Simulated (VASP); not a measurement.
Method: PW91 GGA, VASP's PBE PAW potentials (set 64) (plane waves; VASP 6.6.1).

VASP ran on this input.

File KPOINTS:
```
Regular mesh
0
G
16 16 9
```

**POSCAR**
```
Be
1.0
  1.1339514671  -1.9640613848   0.0000000000
  1.1339514671   1.9640613848   0.0000000000
  0.0000000000   0.0000000000   3.5544344681
Be
2
Cartesian
  1.1339514671   0.6546884376   0.8886086170
  1.1339514671  -0.6546884376   2.6658258511
```

INCAR:
```
! general
SYSTEM=Be
PREC  =Accurate
ENCUT =520
LREAL =.FALSE.
LASPH =.TRUE.

! electronic loop
EDIFF =1E-6
NELM  =100
ALGO  =Normal

! smearing
ISMEAR=1
SIGMA =0.1

! functional
GGA   =91

! ions
IBRION=2
NSW   =60
ISIF  =3
EDIFFG=-0.01

! output
LWAVE =.FALSE.
LCHARG=.FALSE.
```

POTCAR, in this order: Be (PBE.64 set). Program: vasp_std.

Output of the run:

### OUTCAR
```
 ion  position               nearest neighbor table
   1  0.333  0.667  0.250-   2 2.21   2 2.21   2 2.21   2 2.21   2 2.21   2 2.21
   2  0.667  0.333  0.750-   1 2.21   1 2.21   1 2.21   1 2.21   1 2.21   1 2.21
  LATTYP: Found a hexagonal cell.
 ALAT       =     2.2679027874
 C/A-ratio  =     1.5672781426
 Subroutine PRICEL returns:
 Original cell was already a primitive cell.
 Subroutine GETGRP returns: Found 24 space group operations
The static configuration has the point symmetry D_3d.
 The point group associated with its full space group is D_6h.
The dynamic configuration has the point symmetry D_3d.
 Subroutine INISYM returns: Found 24 space group operations
 Subroutine IBZKPT returns following result:
 Found    150 irreducible k-points:

 Following reciprocal coordinates:
            Coordinates               Weight
  0.000000  0.000000  0.000000      1.000000
  0.062500  0.000000  0.000000      6.000000
  0.125000  0.000000  0.000000      6.000000
  0.187500  0.000000  0.000000      6.000000
  0.250000  0.000000  0.000000      6.000000
  0.312500 -0.000000  0.000000      6.000000
  0.375000  0.000000  0.000000      6.000000
...
```

### OSZICAR
```
       N       E                     dE             d eps       ncg     rms          rms(c)
DAV:   1    -0.248224768907E+01   -0.24822E+01   -0.18357E+03  1824   0.555E+02
DAV:   2    -0.745836725676E+01   -0.49761E+01   -0.47526E+01  2886   0.646E+01
DAV:   3    -0.748401085970E+01   -0.25644E-01   -0.25669E-01  2364   0.437E+00
DAV:   4    -0.748402899677E+01   -0.18137E-04   -0.18138E-04  2640   0.127E-01
DAV:   5    -0.748402900991E+01   -0.13142E-07   -0.13069E-07  2346   0.153E-03    0.122E+00
DAV:   6    -0.744936241955E+01    0.34667E-01   -0.32004E-03  2034   0.917E-01    0.745E-01
DAV:   7    -0.743618853307E+01    0.13174E-01   -0.45173E-03  1860   0.123E+00    0.218E-02
DAV:   8    -0.743619965528E+01   -0.11122E-04   -0.77248E-06  2970   0.410E-02    0.141E-02
DAV:   9    -0.743619131047E+01    0.83448E-05   -0.44570E-06  2052   0.241E-02    0.995E-04
DAV:  10    -0.743619075975E+01    0.55072E-06   -0.14855E-08  1434   0.146E-03
   1 F= -.74361908E+01 E0= -.74361315E+01  d E =-.743619E+01
```

OUTCAR:
```
------------------------ aborting loop because EDIFF is reached ----------------------------------------
  FORCE on cell =-STRESS in cart. coord.  units (eV):
  Direction    XX          YY          ZZ          XY          YZ          ZX
  --------------------------------------------------------------------------------------
  Total        0.0037101      0.0037101      0.0071307      0.0000000      0.0000000     -0.0000000
  in kB        0.3754452      0.3754452      0.7215896      0.0000000      0.0000000     -0.0000000
  external PRESSURE =       0.4908267 kB  Pullay stress =       0.0000000 kB
  volume of cell :       15.83
      direct lattice vectors                 reciprocal lattice vectors
     1.133951467 -1.964061385  0.000000000     0.440935979 -0.254574528  0.000000000
     1.133951467  1.964061385  0.000000000     0.440935979  0.254574528  0.000000000
     0.000000000  0.000000000  3.554434468     0.000000000  0.000000000  0.281338708
 POSITION                                       TOTAL-FORCE (eV/Angst)
 -----------------------------------------------------------------------------------
      1.13395      0.65469      0.88861         0.000000     -0.000000      0.000000
      1.13395     -0.65469      2.66583        -0.000000      0.000000      0.000000
 -----------------------------------------------------------------------------------
    total drift:                                0.000000     -0.000003      0.000005
  FREE ENERGIE OF THE ION-ELECTRON SYSTEM (eV)
  ---------------------------------------------------
  free  energy   TOTEN  =        -7.4361907598 eV

  energy  without entropy=       -7.4360129219  energy(sigma->0) =       -7.43613148

 reached required accuracy - stopping structural energy minimisation
```
(Selected blocks of OUTCAR.)

**OUTCAR**
```
 val. band max:        6.9536358673   @ k =   0.3125   0.1250   0.0000

 cond. band min:       7.0076541346   @ k =   0.2500   0.2500   0.1111


 Fermi energy:         6.9823767359

 k-point     1 :       0.0000    0.0000    0.0000
  band No.  band energies     occupation
      1      -4.3376      2.00000
      2       2.6079      2.00000
      3       8.1966     -0.00000
      4      22.8527      0.00000
      5      22.8527      0.00000
      6      25.7371      0.00000

 k-point     2 :       0.0625    0.0000    0.0000
  band No.  band energies     occupation
      1      -4.2256      2.00000
      2       2.7544      2.00000
      3       8.2289     -0.00000
      4      21.9430      0.00000
      5      22.1773      0.00000
      6      25.7482      0.00000

 k-point     3 :       0.1250    0.0000    0.0000
  band No.  band energies     occupation
      1      -3.8895      2.00000
      2       3.1934      2.00000
      3       8.3155     -0.00000
      4      19.8135      0.00000
      5      20.8951      0.00000
      6      25.6657      0.00000

 k-point     4 :       0.1875    0.0000    0.0000
  band No.  band energies     occupation
      1      -3.3289      2.00000
      2       3.9229      2.00000
      3       8.4099     -0.00000
      4      17.3264      0.00000
      5      19.5948      0.00000
      6      25.1652      0.00000

 k-point     5 :       0.2500    0.0000    0.0000
  band No.  band energies     occupation
      1      -2.5442      2.00000
      2       4.9387      2.00000
      3       8.3648     -0.00000
      4      15.0669      0.00000
      5      18.4509      0.00000
      6      22.8719      0.00000

 k-point     6 :       0.3125   -0.0000    0.0000
  band No.  band energies     occupation
      1      -1.5390      2.00000
      2       6.2316      2.00000
      3       7.8322     -0.00000
      4      13.5786      0.00000
      5      17.5280      0.00000
      6      20.1103      0.00000
...
```

The crystal is elemental Be in the hcp structure, a metal: the band edges printed are only the mesh's levels next to the Fermi energy, not a gap. It was relaxed first. The start is the result of an earlier pass.
